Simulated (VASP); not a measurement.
## BaY: structure and properties in VASP

Wanted: the relaxed cell of BaY and its properties. The steps: rough relaxation of the start cell, full relaxation (PW91), second relaxation, density, ELF and potential (PW91), band structure (PW91), density of states (PW91), band structure (PW91 + SOC), zone-centre phonons (PW91), volume scan with PW91, fit for PW91 and bands along the symmetry lines (PW91), changed input. The cell is invented: other elements were put on sites of a known structure type. It may not be a known or stable phase.

Main program and level: VASP 6.6.1; PW91; plane waves and PAW (Ba_sv, Y_sv), in the first sound run; inputs show where later runs differ.

Report form: the programs' logs are mostly left out.

### Step 1. Starting point

Before any relaxation, the start is as follows. It takes space group P4/nmm (No. 129, tetragonal). Conventional cell: a = 4.459 Å, b = 4.459 Å, c = 5.841 Å, α = 90.00°, β = 90.00°, γ = 90.00°. Ba has 4 Y at 2.84 Å nearest. Nearest to Y lie 4 Ba at 2.84 Å and 4 Y at 3.15 Å. Farther neighbours are not listed.

### Step 2. Rough relaxation of the start cell

The start is only an estimate, so a cheap relaxation brings it near a minimum before any careful run. PW91 is the forerunner of PBE and gives much the same.

File INCAR:

```
SYSTEM = BaY
PREC = Normal
ENCUT = 400
EDIFF = 1E-05
NELM = 60
ISMEAR = 1
SIGMA = 0.2
LREAL = .FALSE.
ALGO = Fast
GGA = 91
NBANDS = 27
LORBIT = 11
LWAVE = .FALSE.
LCHARG = .FALSE.
KPAR = 2
IBRION = 2
NSW = 40
ISIF = 3
EDIFFG = -0.04
```

File POSCAR:

```
BaY
1.0
    4.4587797100      0.0000000000      0.0000000000
    0.0000000000      4.4587797100      0.0000000000
    0.0000000000      0.0000000000      5.8411962200
Ba Y
2 2
Direct
    0.5000000000      0.0000000000      0.3000000100
    0.0000000000      0.5000000000      0.6999999900
    0.0000000000      0.0000000000      0.0000000000
    0.5000000000      0.5000000000      0.0000000000
```

File KPOINTS:

```
Automatic mesh
0
Gamma
4 4 3
0 0 0
```

The projector-augmented-wave data sets are Ba_sv and Y_sv (PBE family, release 64).

On the command line:

```
$ mpirun -np 2 vasp_std
```

Elapsed: 8 min, on 2 MPI ranks of AMD EPYC 7R43, shared host; peak memory 0.29 GiB.

The k-mesh is coarse for a metal. Harder data sets than Ba_sv exist (the GW ones), and pressures, volumes and forces can shift noticeably with them. This relaxation is a rough one on cheap settings, only to bring the start near its minimum. The PAW data sets were made with PBE, which is usual practice but a small mismatch for other functionals. After so large a change of volume the plane waves of the start cell no longer fit, so the final stress carries a basis-set error. The run keeps the 16 symmetry operations of its start, so it cannot find a distortion of lower symmetry.

Step by step:

| step | energy less that of the first step (eV) | largest force (eV/Å) | pressure (GPa) | volume (Å³) |
| --- | --- | --- | --- | --- |
| 1 | 0.0000 | 3.6043 | 17.35 | 116.13 |
| 2 | -3.1854 | 1.2990 | 0.54 | 177.08 |
| 3 | -3.3930 | 1.1813 | -0.19 | 186.11 |
| 4 | -3.3928 | 0.9604 | -1.50 | 205.05 |
| 5 | -3.4168 | 1.0880 | -0.77 | 193.69 |
| 6 | -3.5680 | 1.0470 | -0.61 | 188.90 |
| 7 | -3.9810 | 0.9625 | -0.15 | 174.96 |
| 8 | -4.3969 | 0.5823 | 2.81 | 148.83 |
| 9 | -4.5264 | 0.5244 | 2.36 | 151.97 |
| 10 | -4.7706 | 0.1769 | 1.21 | 161.55 |
| 11 | -4.6504 | 0.4321 | -1.01 | 181.38 |
| 12 | -4.8182 | 0.0152 | 0.52 | 168.19 |
| 13 | -4.8184 | 0.0282 | 0.46 | 168.68 |
| 14 | -4.8285 | 0.0094 | 0.23 | 170.78 |
| 15 | -4.8357 | 0.0337 | -0.19 | 174.70 |
| 16 | -4.8358 | 0.0302 | -0.15 | 174.36 |
| 17 | -4.8383 | 0.0331 | -0.08 | 173.69 |
| 18 | -4.8399 | 0.0367 | 0.04 | 172.50 |

| cell as run | before | after | change |
| --- | --- | --- | --- |
| a (Å) | 4.459 | 5.471 | +22.7 % |
| b (Å) | 4.459 | 5.471 | +22.7 % |
| c (Å) | 5.841 | 5.764 | -1.3 % |
| volume (Å³/atom) | 29.03 | 43.12 | +48.5 % |

The atoms that moved most (Å, as changes of fractional coordinates times the final cell):

| atom | dx | dy | dz | length |
| --- | --- | --- | --- | --- |
| Ba2 | 0.000 | 0.000 | -1.129 | 1.129 |
| Ba1 | 0.000 | 0.000 | 1.129 | 1.129 |

The relaxed structure:

```
Ba Y
1.0
     5.47074    0.00000    0.00000
     0.00000    5.47074    0.00000
     0.00000    0.00000    5.76351
Ba Y
2 2
Direct
  0.50000 0.00000 0.49584
  0.00000 0.50000 0.50416
  0.00000 0.00000 0.00000
  0.50000 0.50000 0.00000
```

This step gave:

| Property | Result |
| --- | --- |
| electrons | 42 |
| bands | 27 |
| irreducible k-points | 12 |
| symmetry operations | 16 |
| free energy (TOTEN) | -15.37 eV |
| energy at zero smearing | -15.37 eV |
| Fermi energy | 2.471 eV |
| pressure | 0.03917 GPa |
| metallic | yes |
| SCF cycles over all ionic steps | 625 |

It ends with a largest force of 0.037 eV/Å and a pressure of 0.04 GPa.

### Step 3. Full relaxation (PW91)

Properties are meant for the cell that this level of theory prefers, so cell and atoms are relaxed first (ISIF = 3) until forces and stress are small; EDIFFG sets the threshold.

File INCAR:

```
SYSTEM = BaY
PREC = Accurate
ENCUT = 400
EDIFF = 1E-06
NELM = 100
ISMEAR = 1
SIGMA = 0.2
LREAL = .FALSE.
ALGO = Normal
GGA = 91
NBANDS = 27
LORBIT = 11
LWAVE = .FALSE.
LCHARG = .FALSE.
KPAR = 2
IBRION = 2
NSW = 60
ISIF = 3
EDIFFG = -0.01
```

File POSCAR:

```
BaY
1.0
    5.4707409410      0.0000000000      0.0000000000
    0.0000000000      5.4707409410      0.0000000000
    0.0000000000      0.0000000000      5.7635102450
Ba Y
2 2
Direct
    0.5000000000      0.0000000000      0.4958420314
    0.0000000000      0.5000000000      0.5041579686
    0.0000000000      0.0000000000      0.0000000000
    0.5000000000      0.5000000000      0.0000000000
```

File KPOINTS:

```
Automatic mesh
0
Gamma
5 5 5
0 0 0
```

On the command line:

```
$ mpirun -np 2 vasp_std
```

The job ended after 4.1 min (2 MPI ranks; peak memory 0.42 GiB).

The steps of the relaxation:

| step | energy less that of the first step (eV) | largest force (eV/Å) | pressure (GPa) | volume (Å³) |
| --- | --- | --- | --- | --- |
| 1 | 0.0000 | 0.0388 | -0.20 | 172.50 |
| 2 | -0.0012 | 0.0355 | -0.06 | 171.17 |
| 3 | -0.0014 | 0.0337 | 0.02 | 170.42 |
| 4 | -0.0014 | 0.0338 | 0.02 | 170.46 |
| 5 | -0.0013 | 0.0347 | -0.03 | 170.81 |
| 6 | -0.0014 | 0.0338 | 0.02 | 170.50 |
| 7 | -0.0014 | 0.0343 | -0.01 | 170.66 |
| 8 | -0.0014 | 0.0341 | 0.01 | 170.54 |
| 9 | -0.0015 | 0.0309 | 0.01 | 170.56 |
| 10 | -0.0018 | 0.0217 | 0.00 | 170.61 |
| 11 | -0.0021 | 0.0033 | -0.01 | 170.71 |

| cell as run | before | after | change |
| --- | --- | --- | --- |
| a (Å) | 5.471 | 5.457 | -0.2 % |
| b (Å) | 5.471 | 5.457 | -0.2 % |
| c (Å) | 5.764 | 5.732 | -0.5 % |
| volume (Å³/atom) | 43.12 | 42.68 | -1.0 % |

The atoms that moved most (Å, as changes of fractional coordinates times the final cell):

| atom | dx | dy | dz | length |
| --- | --- | --- | --- | --- |
| Ba1 | 0.000 | 0.000 | 0.021 | 0.021 |
| Ba2 | 0.000 | 0.000 | -0.021 | 0.021 |

The relaxed structure:

```
Ba Y
1.0
     5.45721    0.00000    0.00000
     0.00000    5.45721    0.00000
     0.00000    0.00000    5.73200
Ba Y
2 2
Direct
  0.50000 0.00000 0.49959
  0.00000 0.50000 0.50041
  0.00000 0.00000 0.00000
  0.50000 0.50000 0.00000
```

This step gave:

```
irreducible k-points            : 18
free energy (TOTEN)             : -15.45 eV
energy at zero smearing         : -15.45 eV
Fermi energy                    : 2.512 eV
pressure                        : -0.01357 GPa
SCF cycles over all ionic steps : 74
```

It ends with a largest force of 0.003 eV/Å and a pressure of -0.01 GPa.

### Step 4. Second relaxation

The basis stayed that of the start cell while the cell moved. A rerun from the cell reached resets it; the error of the finite cutoff stays.

INCAR is that of step 3.

File POSCAR:

```
BaY
1.0
    5.4572138773      0.0000000000      0.0000000000
    0.0000000000      5.4572138773      0.0000000000
    0.0000000000      0.0000000000      5.7319970692
Ba Y
2 2
Direct
    0.5000000000      0.0000000000      0.4995906171
    0.0000000000      0.5000000000      0.5004093829
    0.0000000000      0.0000000000      0.0000000000
    0.5000000000      0.5000000000      0.0000000000
```

KPOINTS is that of step 3.

On the command line:

```
$ mpirun -np 2 vasp_std
```

Wall time 56 s (2 MPI ranks); peak memory 0.43 GiB; 1.8 min of CPU time.

Little changed from the start: no atom moved by 0.005 Å and no cell edge by 0.1 %.

Numbers from this step:

- pressure: -0.008768 GPa
- SCF cycles over all ionic steps: 15

It ends with a largest force of 0.004 eV/Å and a pressure of -0.01 GPa. The volume moved by under 0.01 %: the run met its threshold at the first step.

### Step 5. Density, ELF and potential (PW91)

A single point on the relaxed cell gives a clean self-consistent state, with density, ELF and potential written out.

INCAR, as its differences from that of step 4:

```diff
@@ -13,7 +13,5 @@
 LWAVE = .FALSE.
-LCHARG = .FALSE.
-KPAR = 2
-IBRION = 2
-NSW = 60
-ISIF = 3
-EDIFFG = -0.01
+LCHARG = .TRUE.
+ISIF = 2
+LELF = .TRUE.
+LVHAR = .TRUE.
```

POSCAR is that of step 4.

KPOINTS is that of step 4.

On the command line:

```
$ mpirun -np 2 vasp_std
```

The job ended after 57 s (2 MPI ranks; peak memory 0.32 GiB).

Numbers from this step:

| Quantity | Value |
| --- | --- |
| SCF cycles | 13 |
| bands | 28 |
| pressure | -0.02211 GPa |

Valence electrons inside each PAW sphere by angular momentum. Sphere charges, by row:

| atom | s (e) | p (e) | d (e) | f (e) | tot (e) |
| --- | --- | --- | --- | --- | --- |
| Ba1 | 2.074 | 5.51 | 0.443 | 0 | 8.028 |
| Ba2 | 2.074 | 5.51 | 0.443 | 0 | 8.028 |
| Y3 | 2.293 | 6.107 | 0.842 | 0.003 | 9.245 |
| Y4 | 2.293 | 6.107 | 0.842 | 0.003 | 9.245 |

Valence density in the ac plane at fractional y = 0.000, with atoms of Ba and Y within 0.2 Å of it. It is the smooth field of the valence electrons, not physical close to the nuclei.

Values in e/Å³, 15 rows by 15 columns, each cell a mean:
```
4.3 2.8 1.0 0.2 0.1 0.1 0.1 0.1 0.1 0.1 0.1 0.1 0.5 1.8 3.7
2.0 1.3 0.5 0.1 0.1 0.1 0.1 0.1 0.1 0.1 0.1 0.1 0.2 0.8 1.7
0.5 0.3 0.2 0.1 0.1 0.1 0.1 0.1 0.1 0.1 0.1 0.1 0.1 0.2 0.4
0.1 0.1 0.1 0.1 0.1 0.1 0.1 0.2 0.2 0.1 0.1 0.1 0.1 0.1 0.1
0.1 0.1 0.1 0.1 0.1 0.2 0.5 0.7 0.6 0.4 0.2 0.1 0.1 0.1 0.1
0.1 0.1 0.1 0.1 0.2 0.6 1.1 1.3 1.2 0.9 0.4 0.1 0.1 0.1 0.1
0.1 0.1 0.1 0.1 0.4 1.0 1.3 0.9 1.1 1.3 0.7 0.2 0.1 0.1 0.1
0.1 0.1 0.1 0.1 0.4 1.1 1.2 0.6 0.9 1.3 0.8 0.2 0.1 0.1 0.1
0.1 0.1 0.1 0.1 0.3 0.8 1.3 1.2 1.3 1.1 0.6 0.2 0.1 0.1 0.1
0.1 0.1 0.1 0.1 0.2 0.4 0.8 1.0 1.0 0.6 0.3 0.1 0.1 0.1 0.1
0.1 0.1 0.1 0.1 0.1 0.1 0.3 0.3 0.3 0.2 0.1 0.1 0.1 0.1 0.1
0.2 0.2 0.1 0.1 0.1 0.1 0.1 0.1 0.1 0.1 0.1 0.1 0.1 0.1 0.2
1.1 0.7 0.3 0.1 0.1 0.1 0.1 0.1 0.1 0.1 0.1 0.1 0.2 0.4 0.9
3.2 2.1 0.8 0.2 0.1 0.1 0.1 0.1 0.1 0.1 0.1 0.1 0.4 1.3 2.7
5.0 3.3 1.2 0.3 0.1 0.1 0.1 0.1 0.1 0.1 0.1 0.1 0.6 2.1 4.3
```
Columns run along a (5.5 Å), rows up along c (5.7 Å). Atoms in or near the plane, at fractional coordinates: Ba at (0.50, 0.50), Y at (0.00, 0.00).

Electrostatic potential energy in the ac plane at fractional y = 0.000, with atoms of Ba and Y within 0.2 Å of it. With pseudopotentials it is smooth inside the atoms' cores, unlike the true potential.

Ten even steps from '0' (-24 eV) to '9' (3 eV), each cell a mean:
```
013689999997420
124789999998632
457899999998765
788888777888887
999886545678999
999874211357999
999863000147899
999853000147899
999864100257899
999875433468999
888887666788988
677898888898876
345789999998743
013689999997521
002589999997410
```
Columns run along a (5.5 Å; values clipped at the 3rd and 97th percentile), rows up along c (5.7 Å). Atoms in or near the plane, at fractional coordinates: Ba at (0.50, 0.50), Y at (0.00, 0.00).

ELF in the ac plane at fractional y = 0.000, with atoms of Ba and Y within 0.2 Å of it. It is the smooth field of the valence electrons, not physical close to the nuclei.

Ten even steps from '0' (0.12) to '9' (0.86), each cell a mean:
```
885003555420278
762002322320046
210010000010002
000000121000100
332003788620133
652038999961036
751169978983036
741169967993026
651059999982036
542016999840135
111001455200111
000000000000000
541011111110025
874003444420167
986103565410378
```
Columns run along a (5.5 Å), rows up along c (5.7 Å). Atoms in or near the plane, at fractional coordinates: Ba at (0.50, 0.50), Y at (0.00, 0.00).

In this run the pressure is -0.02 GPa, small enough to go on.

### Step 6. Band structure (PW91)

The mesh alone shows little of the dispersion and can miss band extrema, so KPOINTS_OPT adds a path through the symmetry points after the self-consistent cycle.

File INCAR:

```
SYSTEM = BaY
PREC = Accurate
ENCUT = 400
EDIFF = 1E-06
NELM = 100
ISMEAR = 1
SIGMA = 0.2
LREAL = .FALSE.
ALGO = Normal
GGA = 91
NBANDS = 35
LORBIT = 11
LWAVE = .FALSE.
LCHARG = .FALSE.
KPAR = 2
```

POSCAR is that of step 5.

KPOINTS is that of step 5.

File KPOINTS_OPT:

```
Line mode
16
Line-mode
Reciprocal
  0.00000000   0.00000000   0.00000000 GAMMA
  0.00000000   0.50000000   0.00000000 X

  0.00000000   0.50000000   0.00000000 X
  0.50000000   0.50000000   0.00000000 M

  0.50000000   0.50000000   0.00000000 M
  0.00000000   0.00000000   0.00000000 GAMMA

  0.00000000   0.00000000   0.00000000 GAMMA
  0.00000000   0.00000000   0.50000000 Z

  0.00000000   0.00000000   0.50000000 Z
  0.00000000   0.50000000   0.50000000 R

  0.00000000   0.50000000   0.50000000 R
  0.50000000   0.50000000   0.50000000 A

  0.50000000   0.50000000   0.50000000 A
  0.00000000   0.00000000   0.50000000 Z

  0.00000000   0.50000000   0.00000000 X
  0.00000000   0.50000000   0.50000000 R

  0.50000000   0.50000000   0.00000000 M
  0.50000000   0.50000000   0.50000000 A
```

On the command line:

```
$ mpirun -np 2 vasp_std
```

Run time: 5.6 min. Hardware: 2 MPI ranks; peak memory 0.49 GiB.

Within 0.02 Å the cell has space group P4/mmm; at a tight tolerance a small distortion makes it P4/nmm.

Numbers from this step:

```
bands    : 35
pressure : -0.02547 GPa
```

The electronic bands at the labelled points (eV, zero at the Fermi level; # counts the bands kept):

| point | #1 | #2 | #3 | #4 | #5 | #6 | #7 | #8 |
| --- | --- | --- | --- | --- | --- | --- | --- | --- |
| Γ | -3.70 | -1.57 | -1.24 | -1.08 | -0.62 | -0.62 | -0.53 | 1.65 |
| 0.47 of the way | -3.29 | -1.35 | -0.93 | -0.86 | -0.41 | -0.37 | -0.26 | 1.27 |
| X | -2.09 | -2.09 | -0.30 | -0.30 | 0.30 | 0.30 | 0.45 | 0.45 |
| 0.47 of the way | -1.80 | -1.80 | -0.08 | -0.08 | 0.12 | 0.12 | 0.27 | 0.27 |
| M | -1.03 | -1.03 | -0.84 | -0.84 | 0.25 | 0.25 | 0.56 | 0.56 |
| 0.47 of the way | -2.71 | -0.91 | -0.82 | -0.47 | -0.20 | -0.01 | -0.01 | 0.51 |
| Γ | -3.70 | -1.57 | -1.24 | -1.08 | -0.62 | -0.62 | -0.53 | 1.65 |
| 0.47 of the way | -3.31 | -1.28 | -1.22 | -0.77 | -0.37 | -0.37 | -0.36 | 1.27 |
| Z | -2.43 | -1.67 | -0.71 | -0.27 | 0.01 | 0.30 | 0.30 | 0.67 |
| 0.47 of the way | -2.19 | -1.27 | -0.47 | -0.32 | 0.01 | 0.08 | 0.30 | 0.42 |
| R | -1.45 | -1.45 | -0.34 | -0.34 | 0.24 | 0.24 | 0.57 | 0.57 |
| 0.53 of the way | -1.77 | -1.77 | -0.72 | -0.72 | 0.42 | 0.42 | 1.01 | 1.01 |
| A | -1.97 | -1.97 | -0.94 | -0.94 | 0.76 | 0.76 | 0.98 | 0.98 |
| 0.47 of the way | -2.02 | -1.24 | -1.05 | -0.20 | 0.19 | 0.21 | 0.29 | 0.89 |
| Z | -2.43 | -1.67 | -0.71 | -0.27 | 0.01 | 0.30 | 0.30 | 0.67 |
| jump to X | -2.09 | -2.09 | -0.30 | -0.30 | 0.30 | 0.30 | 0.45 | 0.45 |
| 0.53 of the way | -1.79 | -1.79 | -0.02 | -0.02 | 0.05 | 0.05 | 0.25 | 0.25 |
| R | -1.45 | -1.45 | -0.34 | -0.34 | 0.24 | 0.24 | 0.57 | 0.57 |
| jump to M | -1.03 | -1.03 | -0.84 | -0.84 | 0.25 | 0.25 | 0.56 | 0.56 |
| 0.47 of the way | -1.58 | -1.58 | -0.87 | -0.87 | 0.55 | 0.55 | 0.76 | 0.76 |
| A | -1.97 | -1.97 | -0.94 | -0.94 | 0.76 | 0.76 | 0.98 | 0.98 |

Of the projections kept (Ba, Y), the largest for each band there; the rest of the weight can lie on other orbitals:

| point | #1 | #2 | #3 | #4 | #5 | #6 | #7 | #8 |
| --- | --- | --- | --- | --- | --- | --- | --- | --- |
| Γ | Y 0.73 | Ba 0.56 | Y 0.60 | Y 0.82 | Y 0.66 | Y 0.66 | Y 0.71 | Ba 0.58 |
| X | Y 0.72 | Y 0.72 | Y 0.67 | Y 0.67 | Y 0.71 | Y 0.71 | Y 0.68 | Y 0.68 |
| M | Y 0.87 | Y 0.87 | Y 0.63 | Y 0.63 | Ba 0.65 | Ba 0.65 | Y 0.92 | Y 0.92 |
| Γ | Y 0.73 | Ba 0.56 | Y 0.60 | Y 0.82 | Y 0.66 | Y 0.66 | Y 0.71 | Ba 0.58 |
| Z | Y 0.80 | Ba 0.58 | Ba 0.77 | Y 0.94 | Y 1.00 | Ba 0.54 | Ba 0.54 | Ba 0.99 |
| R | Y 0.71 | Y 0.71 | Y 0.67 | Y 0.67 | Y 0.80 | Y 0.80 | Y 0.85 | Y 0.85 |

There is no gap at this level.

### Step 7. Density of states (PW91)

A density of states needs more k-points than a total energy; ISMEAR = -5 takes tetrahedra, and LORBIT projects the states on the PAW spheres. The mesh is finer than in the run before.

INCAR, as its differences from that of step 6:

```diff
@@ -5,3 +5,3 @@
 NELM = 100
-ISMEAR = 1
+ISMEAR = -5
 SIGMA = 0.2
@@ -15 +15,2 @@
 KPAR = 2
+NEDOS = 2001
```

POSCAR is that of step 6.

File KPOINTS:

```
Automatic mesh
0
Gamma
7 7 7
0 0 0
```

On the command line:

```
$ mpirun -np 2 vasp_std
```

Elapsed: 1.9 min, on 2 MPI ranks; peak memory 0.55 GiB; 3.8 min of CPU time.

The DOS at the Fermi level is high for the number of transition-metal atoms. It is one value on this mesh and may be a narrow spike; if it stands, a magnetic instability is possible, which a run without spin can't show. With tetrahedra the forces and stress of a metal are not exact derivatives of the energy.

This step gave:

| Quantity | Value |
| --- | --- |
| SCF cycles | 14 |
| irreducible k-points | 40 |
| free energy (TOTEN) | -15.44 eV |
| Fermi energy | 2.521 eV |
| pressure | -0.01099 GPa |
| DOS at the Fermi level | 7.870 states/eV/cell |

The density of states has structure finer than the step of the table below, so its rows give means over 0.5 eV, whole bins alone (the curve runs from -12.0 to 1.91 eV). Peaks (eV: height): total -1.30: 3.80, -0.26: 7.70, 0.06: 10.7, 0.94: 10.3; Y d 0.06: 3.16, 0.94: 3.65; Ba d 0.06: 1.24, 1.02: 1.22, 1.42: 0.975; Y p -1.30: 0.191, 0.22: 0.900, 1.02: 0.691; Y s -1.95: 0.469, -1.30: 0.372, 0.94: 0.0749.

States under -12.0 eV and over 1.9 eV are left out. The density of states by energy, zero at the Fermi level; means over each step; values in states/eV/cell:

| energy (eV) | total | Y d | Ba d | Y p | Y s | Ba p | Ba s |
| --- | --- | --- | --- | --- | --- | --- | --- |
| -4.0 | 4.9e-5 | 0 | 0 | 0 | 8.2e-6 | 0 | 4.1e-6 |
| -3.5 | 0.206 | 7.5e-4 | 6.4e-4 | 0.00268 | 0.0347 | 0.00220 | 0.0112 |
| -3.0 | 0.608 | 0.00484 | 0.00386 | 0.0152 | 0.102 | 0.0125 | 0.0284 |
| -2.5 | 1.22 | 0.0205 | 0.0173 | 0.0444 | 0.206 | 0.0375 | 0.0417 |
| -2.0 | 1.91 | 0.0806 | 0.0916 | 0.0672 | 0.317 | 0.0518 | 0.0352 |
| -1.5 | 2.59 | 0.177 | 0.220 | 0.129 | 0.301 | 0.0544 | 0.0522 |
| -1.0 | 3.58 | 0.537 | 0.345 | 0.184 | 0.152 | 0.0483 | 0.127 |
| -0.5 | 6.34 | 1.55 | 0.645 | 0.336 | 0.0586 | 0.0843 | 0.159 |
| 0.0 | 8.32 | 2.40 | 0.969 | 0.588 | 0.0174 | 0.141 | 0.0278 |
| 0.5 | 6.29 | 2.01 | 0.579 | 0.498 | 0.0353 | 0.149 | 0.00954 |
| 1.0 | 8.84 | 2.96 | 0.963 | 0.596 | 0.0625 | 0.251 | 0.0175 |
| 1.5 | 6.62 | 2.37 | 0.919 | 0.389 | 0.0333 | 0.124 | 0.0250 |

The finer mesh and the other smearing move the Fermi level by +0.01 eV from the 5×5×5 run, a small shift, which tests the Fermi level alone. Of the states within 0.3 eV of the Fermi level, the largest shares in the PAW spheres are Y d 29 %, Ba d 11 % and Y p 7 %. The rest lies in smaller channels or between the spheres.

(Continued in part 2 of 2.)

[Lines on the potential files, build, host, timing and source positions are cut from VASP's logs without a mark.]

[Logs are printed without paths, hosts, clocks, repeated set-up lines and the standing remarks that a program may print on its own settings, such as how far it seeks lower states.]

[Hosts, paths, dates, database ids (printed as entryN), source tags and the programs' standing remarks are cut or masked in the printed files.]

[A measured line is paired with the nearest computed mode of its activity, which favours agreement.]

[In band tables of VASP the shares of atoms and orbitals are scaled to a sum of 1 inside the atoms' spheres.]
